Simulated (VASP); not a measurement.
# KI in VASP: how settings move the PBE single point

Aim: see what changed inputs do to the PBE single point of KI (zincblende), under -2.5 % biaxial strain in x and y, free along z. This is a trial cell built on a prototype, not taken from a measured structure, and it needn't be the compound's ground state.

Program: VASP 6.6.1. PAW datasets, plane waves. (Calculated; spin-unpolarised; the phase may be known or hypothetical.)

## Step 1: The cell

The cell comes from an earlier relaxation with r2SCAN in another program, then strained, with the atoms relaxed again. Some of the altered inputs switch spin polarisation on.

It is tetragonal, I-4m2 (No. 119); a = 5.468 Å, c = 8.289 Å in the conventional setting, 61.96 Å³ an atom. Around K lie 4 I at 3.43 Å; around I lie 4 K at 3.43 Å.

Coordinates:

```cif
data_structure
_symmetry_space_group_name_H-M 'P 1'
_symmetry_Int_Tables_number 1
_cell_length_a 5.6681
_cell_length_b 5.6681
_cell_length_c 5.4684
_cell_angle_alpha 61.159
_cell_angle_beta 61.159
_cell_angle_gamma 57.683
_cell_volume 123.93
loop_
_atom_site_label
_atom_site_type_symbol
_atom_site_fract_x
_atom_site_fract_y
_atom_site_fract_z
_atom_site_occupancy
K1 K 0.00000 0.00000 0.00000 1
I1 I 0.25000 0.25000 0.25000 1
```

## Step 2: Baseline

Input file INCAR:

```
ENCUT = 520.000000
SIGMA = 0.020000
EDIFF = 1.00e-07
GGA = PE
PREC = Accurate
IBRION = -1
ISIF = 2
ISMEAR = -1
NBANDS = 15
NELM = 120
NSW = 0
LASPH = .TRUE.
LCHARG = .FALSE.
LWAVE = .FALSE.
LREAL = .FALSE.
```

Input file KPOINTS:

```
KPOINTS created by Atomic Simulation Environment
0
Gamma
6 6 6
0 0 0
```

Input file POSCAR:

```
K  I
 1.0000000000000000
     0.0000000000000000    3.8667468479000000    4.1443292905000000
     3.8667468479000000    0.0000000000000000    4.1443292905000000
     3.8667468479000000    3.8667468479000000    0.0000000000000000
 K   I
   1   1
Cartesian
  0.0000000000000000  0.0000000000000000  0.0000000000000000
  1.9333734239500000  1.9333734239500000  2.0721646452500000
```

A file KPOINTS_OPT adds named points for the levels; it doesn't enter the self-consistent loop.

Potentials: the recommended PBE PAW datasets, 16 valence electrons.

The run is started by

```console
$ mpirun -np 1 vasp_std
```

The closing lines of the self-consistent loop in OSZICAR:

```text
DAV:  13    -0.538441614527E+01   -0.65658E-06   -0.48078E-07  1404   0.495E-03    0.521E-03
DAV:  14    -0.538441667735E+01   -0.53208E-06   -0.92558E-07   949   0.468E-03    0.724E-04
DAV:  15    -0.538441668148E+01   -0.41325E-08   -0.60709E-08   936   0.148E-03
   1 F= -.53844167E+01 E0= -.53844167E+01  d E =-.839444E-11
```

It took 75 s on 1 MPI rank of Intel Xeon Platinum 8488C, shared host; peak memory 0.31 GiB.

Values of the reference: energy (σ→0) -5.3844 eV, pressure 0.21 GPa, gap on the mesh 3.90 eV.

## Step 3: Altered input 1

Input file INCAR:

```
ENCUT = 520.000000
EDIFF = 1.00e-07
GGA = PE
PREC = Accurate
IBRION = -1
ISIF = 2
NBANDS = 15
NELM = 120
NSW = 0
LASPH = .TRUE.
LCHARG = .FALSE.
LWAVE = .FALSE.
LREAL = .FALSE.
ALGO = All
AMIX = 0.2
BMIX = 0.0001
ISMEAR = -5
SIGMA = 0.005
```

KPOINTS is that of step 2.

POSCAR is that of step 2.

The run is started by

```console
$ mpirun -np 1 vasp_std
```

Printed to the terminal (iteration lines stand in OSZICAR), cut to the lines that bear on the results:

```text
POSCAR found type information on POSCAR K I
 POSCAR found :  2 types and       2 ions
 LDA part: xc-table for (Slater+PW92), standard interpolation
 POSCAR, INCAR and KPOINTS ok, starting setup
 FFT: planning ... GRIDC
 FFT: planning ... GRID_SOFT
 FFT: planning ... GRID
 WAVECAR not read
 entering main loop
 -----------------------------------------------------------------------------
|                                                                             |
|           W    W    AA    RRRRR   N    N  II  N    N   GGGG   !!!           |
|           W    W   A  A   R    R  NN   N  II  NN   N  G    G  !!!           |
|           W    W  A    A  R    R  N N  N  II  N N  N  G       !!!           |
|           W WW W  AAAAAA  RRRRR   N  N N  II  N  N N  G  GGG   !            |
|           WW  WW  A    A  R   R   N   NN  II  N   NN  G    G                |
|           W    W  A    A  R    R  N    N  II  N    N   GGGG   !!!           |
|                                                                             |
|     ALGO=A and IALGO=5X tend to fail with the tetrahedron method (e.g.      |
|     Bloechl's method, ISMEAR=-5, is not variational). Please switch to      |
|     IMSEAR=0-n, except for DOS calculations. For DOS calculations use       |
|     IALGO=53 after pre-converging with ISMEAR>=0.                           |
[... 15 lines left out ...]
 gam= 0.220 trial= 0.450  step=  0.5173 mean=  0.4495
 gam= 0.215 g(H,U,f)=  0.858E-04 0.209E-05 0.105E-60 ort(H,U,f) = 0.261E-05-0.422E-05 0.185E-59
 gam= 0.215 trial= 0.456  step=  0.6239 mean=  0.4563
 gam= 0.342 g(H,U,f)=  0.289E-04 0.126E-05 0.145E-61 ort(H,U,f) =-0.185E-05 0.636E-06-0.280E-60
 gam= 0.342 trial= 0.473  step=  0.7046 mean=  0.4730
 gam= 0.436 g(H,U,f)=  0.127E-04 0.372E-06 0.544E-63 ort(H,U,f) = 0.785E-06 0.716E-06-0.115E-62
 gam= 0.436 trial= 0.496  step=  0.7273 mean=  0.4962
 gam= 0.408 g(H,U,f)=  0.528E-05 0.789E-07 0.476E-65 ort(H,U,f) = 0.964E-06 0.212E-06 0.351E-66
 gam= 0.408 trial= 0.519  step=  0.8596 mean=  0.5193
 gam= 0.399 g(H,U,f)=  0.212E-05 0.186E-07 0.216E-66 ort(H,U,f) =-0.332E-06-0.403E-07 0.454E-66
 gam= 0.399 trial= 0.553  step=  0.8107 mean=  0.5533
 gam= 0.356 g(H,U,f)=  0.725E-06 0.364E-07 0.129E-67 ort(H,U,f) =-0.362E-06-0.322E-07 0.250E-66
 gam= 0.356 trial= 0.579  step=  0.6728 mean=  0.5791
 gam= 0.275 g(H,U,f)=  0.191E-06 0.189E-07 0.230E-66 ort(H,U,f) =-0.169E-07 0.169E-07-0.199E-65
 gam= 0.275 trial= 0.588  step=  0.7963 mean=  0.5884
 gam= 0.410 g(H,U,f)=  0.826E-07 0.334E-08 0.481E-65 ort(H,U,f) =-0.263E-07 0.979E-08-0.832E-65
 gam= 0.410 trial= 0.609  step=  2.2406 mean=  0.6092
  continued last = 2.056  step=  1.1165 harm=  2.2406 4th-ord=  1.1165
  continued last = 0.914  step=  0.9084 harm=  0.9621 4th-ord=  0.9084
  steps along line     -0.60923E-04   0.60923E-04   0.60923E+00   0.20561E+01   0.91384E+00
  energies along line   0.48234E-11  -0.48234E-11  -0.41677E-07   0.14012E-07  -0.48035E-07
 final diagonalization occupied
```

OSZICAR:

```text
N       E                     dE             d eps       ncg     rms           ort
DAV:   1     0.921096505046E+02    0.92110E+02   -0.68009E+03   450   0.904E+02
DAV:   2     0.164556216094E+01   -0.90464E+02   -0.84257E+02   450   0.196E+02
DAV:   3    -0.510213031194E+01   -0.67477E+01   -0.67181E+01   450   0.484E+01
DAV:   4    -0.556425815090E+01   -0.46213E+00   -0.46198E+00   450   0.106E+01
DAV:   5    -0.556539601738E+01   -0.11379E-02   -0.11378E-02   450   0.609E-01
SDA:   6    -0.515370144724E+01    0.41169E+00   -0.11378E-02   450   0.869E+00   0.000E+00
CGA:   7    -0.535949698079E+01   -0.20580E+00   -0.20622E+00   450   0.604E-01  -0.669E-02
CGA:   8    -0.537648947589E+01   -0.16992E-01   -0.16981E-01   450   0.196E-01   0.225E-03
CGA:   9    -0.538193633120E+01   -0.54469E-02   -0.54476E-02   450   0.769E-02  -0.163E-04
CGA:  10    -0.538376865558E+01   -0.18323E-02   -0.18324E-02   450   0.186E-02  -0.273E-05
CGA:  11    -0.538426355409E+01   -0.49490E-03   -0.49430E-03   450   0.410E-03   0.132E-04
CGA:  12    -0.538437019437E+01   -0.10664E-03   -0.10670E-03   450   0.879E-04  -0.161E-05
CGA:  13    -0.538439741185E+01   -0.27217E-04   -0.27320E-04   450   0.301E-04  -0.122E-05
CGA:  14    -0.538440804716E+01   -0.10635E-04   -0.10462E-04   450   0.131E-04   0.150E-05
CGA:  15    -0.538441318982E+01   -0.51427E-05   -0.50069E-05   450   0.536E-05   0.118E-05
CGA:  16    -0.538441563513E+01   -0.24453E-05   -0.25088E-05   450   0.214E-05  -0.373E-06
CGA:  17    -0.538441639001E+01   -0.75488E-06   -0.80561E-06   450   0.761E-06  -0.394E-06
CGA:  18    -0.538441659877E+01   -0.20876E-06   -0.20875E-06   450   0.210E-06   0.751E-10
CGA:  19    -0.538441668047E+01   -0.81699E-07   -0.83435E-07   450   0.860E-07  -0.166E-07
   1 F= -.53844167E+01 E0= -.53844167E+01  d E =0.000000E+00
```

From OUTCAR:

```text
k-points           NKPTS =     30   k-points in BZ     NKDIM =     30   number of bands    NBANDS=     15

   NELECT =      16.0000    total number of electrons

   dimension x,y,z NGX =    42 NGY =   42 NGZ =   42
   dimension x,y,z NGXF=    84 NGYF=   84 NGZF=   84

  energy-cutoff  :      520.00
  volume of cell :      123.93
      direct lattice vectors                 reciprocal lattice vectors
     0.000000000  3.866746848  4.144329290    -0.129307663  0.129307663  0.120646784
     3.866746848  0.000000000  4.144329290     0.129307663 -0.129307663  0.120646784
     3.866746848  3.866746848  0.000000000     0.129307663  0.129307663 -0.120646784

 k-points in reciprocal lattice and weights: KPOINTS created by Atomic Simulation Env
   0.00000000  0.00000000  0.00000000       0.005
   0.16666667  0.00000000  0.00000000       0.037
   0.33333333  0.00000000  0.00000000       0.037
   0.50000000  0.00000000  0.00000000       0.019
   0.16666667  0.16666667  0.00000000       0.009
   0.33333333  0.16666667  0.00000000       0.037
   0.50000000  0.16666667  0.00000000       0.037
  -0.33333333  0.16666667  0.00000000       0.037
[... 22 more k-points ...]

 E-fermi :  -2.0684

 k-point     1 :       0.0000    0.0000    0.0000
  band No.  band energies     occupation
      1     -30.6187      2.00000
      2     -14.1165      2.00000
      3     -14.1165      2.00000
      4     -14.1084      2.00000
      5     -12.1773      2.00000
      6      -2.1895      2.00000
      7      -2.1422      2.00000
      8      -2.1422      2.00000
      9       1.7729      0.00000
     10       5.1607      0.00000
     11       5.6078      0.00000
     12       5.9324      0.00000
     13       6.0672      0.00000
     14       6.0672      0.00000
     15       6.6733      0.00000

 k-point     2 :       0.1667    0.0000    0.0000
  band No.  band energies     occupation
      1     -30.6186      2.00000
      2     -14.1296      2.00000
      3     -14.1171      2.00000
      4     -14.1112      2.00000
      5     -12.1517      2.00000
      6      -2.3017      2.00000
      7      -2.1798      2.00000
      8      -2.1378      2.00000
      9       2.1782      0.00000
     10       4.9914      0.00000
     11       5.3136      0.00000
     12       5.6406      0.00000
     13       6.2416      0.00000
     14       6.3889      0.00000
     15       6.4779      0.00000

 k-point     3 :       0.3333    0.0000    0.0000
  band No.  band energies     occupation
      1     -30.6183      2.00000
      2     -14.1580      2.00000
      3     -14.1183      2.00000
      4     -14.1136      2.00000
      5     -12.1017      2.00000
      6      -2.5307      2.00000
      7      -2.1988      2.00000
      8      -2.1296      2.00000
      9       3.0110      0.00000
     10       4.7910      0.00000
     11       4.9237      0.00000
     12       5.1207      0.00000
     13       6.2827      0.00000
     14       6.3419      0.00000
     15       6.4940      0.00000

[... the tables of k-points 4 to 30 left out ...]

  Total        0.1726793      0.1726793      0.1421060      0.0000000      0.0000000      0.0000000
  in kB        2.2324159      2.2324159      1.8371613      0.0000000      0.0000000      0.0000000
  external PRESSURE =       2.1006644 kB  Pullay stress =       0.0000000 kB

 POSITION                                       TOTAL-FORCE (eV/Angst)
 -----------------------------------------------------------------------------------
      0.00000      0.00000      0.00000         0.000000      0.000000      0.000000
      1.93337      1.93337      2.07216        -0.000000     -0.000000     -0.000000
 -----------------------------------------------------------------------------------
    total drift:                               -0.000000     -0.000000     -0.000000

  FREE ENERGIE OF THE ION-ELECTRON SYSTEM (eV)
  ---------------------------------------------------
  free  energy   TOTEN  =        -5.3844166805 eV

  energy  without entropy=       -5.3844166805  energy(sigma->0) =       -5.38441668
```

It took 74 s on 1 MPI rank of Intel Xeon Platinum 8488C, shared host; peak memory 0.32 GiB.

Changed: ALGO = All, AMIX = 0.2, BMIX = 0.0001, ISMEAR = -5, SIGMA = 0.005. VASP runs to the end. Against the reference the energy moves by less than 0.1 meV/atom.

## Step 4: Altered input 2

INCAR: that of step 2 with these lines changed.

```diff
@@ -9,3 +9,2 @@
 NBANDS = 15
-NELM = 120
 NSW = 0
@@ -15 +14,4 @@
 LREAL = .FALSE.
+ISPIN = 2
+MAGMOM = 3 3
+NELM = 74
```

KPOINTS is that of step 2.

POSCAR is that of step 2.

The run is started by

```console
$ mpirun -np 1 vasp_std
```

Printed to the terminal (iteration lines stand in OSZICAR):

```text
POSCAR found type information on POSCAR K I
 POSCAR found :  2 types and       2 ions
 LDA part: xc-table for (Slater+PW92), standard interpolation
 POSCAR, INCAR and KPOINTS ok, starting setup
 FFT: planning ... GRIDC
 FFT: planning ... GRID_SOFT
 FFT: planning ... GRID
 WAVECAR not read
 entering main loop
```

OSZICAR:

```text
N       E                     dE             d eps       ncg     rms          rms(c)
DAV:   1     0.946451969942E+02    0.94645E+02   -0.63284E+03  1800   0.866E+02
DAV:   2     0.491194423893E+01   -0.89733E+02   -0.83710E+02  2298   0.196E+02
DAV:   3    -0.173746742499E+01   -0.66494E+01   -0.66211E+01  2525   0.482E+01
DAV:   4    -0.216852571438E+01   -0.43106E+00   -0.43092E+00  3221   0.103E+01
DAV:   5    -0.216973673245E+01   -0.12110E-02   -0.12110E-02  2467   0.640E-01    0.150E+01
DAV:   6    -0.459095198258E+01   -0.24212E+01   -0.19467E+00  1968   0.940E+00    0.562E+00
DAV:   7    -0.535784310135E+01   -0.76689E+00   -0.75501E-01  1828   0.551E+00    0.261E+00
DAV:   8    -0.536315801144E+01   -0.53149E-02   -0.32278E-02  2556   0.916E-01    0.135E+00
DAV:   9    -0.537315587880E+01   -0.99979E-02   -0.15427E-02  2143   0.665E-01    0.504E-01
DAV:  10    -0.538136172623E+01   -0.82058E-02   -0.68135E-03  1905   0.484E-01    0.149E-01
DAV:  11    -0.538312836250E+01   -0.17666E-02   -0.99180E-04  1928   0.207E-01    0.932E-02
DAV:  12    -0.538402700086E+01   -0.89864E-03   -0.39338E-04  1856   0.125E-01    0.575E-02
DAV:  13    -0.538438066651E+01   -0.35367E-03   -0.26523E-04  1828   0.968E-02    0.196E-02
DAV:  14    -0.538441057158E+01   -0.29905E-04   -0.50801E-05  2122   0.487E-02    0.634E-03
DAV:  15    -0.538441836283E+01   -0.77912E-05   -0.24744E-05  2010   0.336E-02    0.317E-03
DAV:  16    -0.538441919897E+01   -0.83615E-06   -0.20093E-05  1835   0.290E-02    0.141E-03
DAV:  17    -0.538441843090E+01    0.76807E-06   -0.12618E-05  1828   0.224E-02    0.679E-04
DAV:  18    -0.538441761361E+01    0.81729E-06   -0.71078E-06  1828   0.167E-02    0.352E-04
DAV:  19    -0.538441682797E+01    0.78564E-06   -0.21158E-06  1884   0.906E-03    0.137E-04
DAV:  20    -0.538441674285E+01    0.85126E-07   -0.17307E-07  2083   0.256E-03
   1 F= -.53844167E+01 E0= -.53844167E+01  d E =-.849660E-11  mag=    -0.0000
```

From OUTCAR:

```text
k-points           NKPTS =     30   k-points in BZ     NKDIM =     30   number of bands    NBANDS=     15

   NELECT =      16.0000    total number of electrons

   dimension x,y,z NGX =    42 NGY =   42 NGZ =   42
   dimension x,y,z NGXF=    84 NGYF=   84 NGZF=   84

  energy-cutoff  :      520.00
  volume of cell :      123.93
      direct lattice vectors                 reciprocal lattice vectors
     0.000000000  3.866746848  4.144329290    -0.129307663  0.129307663  0.120646784
     3.866746848  0.000000000  4.144329290     0.129307663 -0.129307663  0.120646784
     3.866746848  3.866746848  0.000000000     0.129307663  0.129307663 -0.120646784

 k-points in reciprocal lattice and weights: KPOINTS created by Atomic Simulation Env
   0.00000000  0.00000000  0.00000000       0.005
   0.16666667  0.00000000  0.00000000       0.037
   0.33333333  0.00000000  0.00000000       0.037
   0.50000000  0.00000000  0.00000000       0.019
   0.16666667  0.16666667  0.00000000       0.009
   0.33333333  0.16666667  0.00000000       0.037
   0.50000000  0.16666667  0.00000000       0.037
  -0.33333333  0.16666667  0.00000000       0.037
[... 22 more k-points ...]

 E-fermi :  -1.6444

 k-point     1 :       0.0000    0.0000    0.0000
  band No.  band energies     occupation
      1     -30.6187      1.00000
      2     -14.1165      1.00000
      3     -14.1165      1.00000
      4     -14.1084      1.00000
      5     -12.1773      1.00000
      6      -2.1895      1.00000
      7      -2.1422      1.00000
      8      -2.1422      1.00000
      9       1.7729      0.00000
     10       5.1607      0.00000
     11       5.6078      0.00000
     12       5.9324      0.00000
     13       6.0672      0.00000
     14       6.0672      0.00000
     15       6.6726      0.00000

 k-point     2 :       0.1667    0.0000    0.0000
  band No.  band energies     occupation
      1     -30.6186      1.00000
      2     -14.1296      1.00000
      3     -14.1171      1.00000
      4     -14.1112      1.00000
      5     -12.1517      1.00000
      6      -2.3017      1.00000
      7      -2.1798      1.00000
      8      -2.1378      1.00000
      9       2.1782      0.00000
     10       4.9914      0.00000
     11       5.3136      0.00000
     12       5.6405      0.00000
     13       6.2414      0.00000
     14       6.3888      0.00000
     15       6.4777      0.00000

 k-point     3 :       0.3333    0.0000    0.0000
  band No.  band energies     occupation
      1     -30.6184      1.00000
      2     -14.1581      1.00000
      3     -14.1183      1.00000
      4     -14.1136      1.00000
      5     -12.1017      1.00000
      6      -2.5307      1.00000
      7      -2.1988      1.00000
      8      -2.1296      1.00000
      9       3.0110      0.00000
     10       4.7910      0.00000
     11       4.9237      0.00000
     12       5.1207      0.00000
     13       6.2825      0.00000
     14       6.3416      0.00000
     15       6.4931      0.00000

[... the tables of k-points 4 to 30 left out ...]

  Total        0.1723867      0.1723867      0.1418073      0.0000000     -0.0000000     -0.0000000
  in kB        2.2286336      2.2286336      1.8332993      0.0000000     -0.0000000     -0.0000000
  external PRESSURE =       2.0968555 kB  Pullay stress =       0.0000000 kB

 POSITION                                       TOTAL-FORCE (eV/Angst)
 -----------------------------------------------------------------------------------
      0.00000      0.00000      0.00000        -0.000000      0.000000      0.000000
      1.93337      1.93337      2.07216         0.000000      0.000000     -0.000000
 -----------------------------------------------------------------------------------
    total drift:                               -0.000000     -0.000000     -0.000000

  FREE ENERGIE OF THE ION-ELECTRON SYSTEM (eV)
  ---------------------------------------------------
  free  energy   TOTEN  =        -5.3844167428 eV

  energy  without entropy=       -5.3844167428  energy(sigma->0) =       -5.38441674
```

It took 2.9 min on 1 MPI rank of Intel Xeon Platinum 8488C, shared host; peak memory 0.37 GiB.

Changed: ISPIN = 2, MAGMOM = 3 3, NELM = 74. VASP runs to the end. Against the reference the energy moves by less than 0.1 meV/atom. The run starts with moments and ends with 0.00 μB a cell: no net moment is left.

(Part 1 of 2 ends here.)
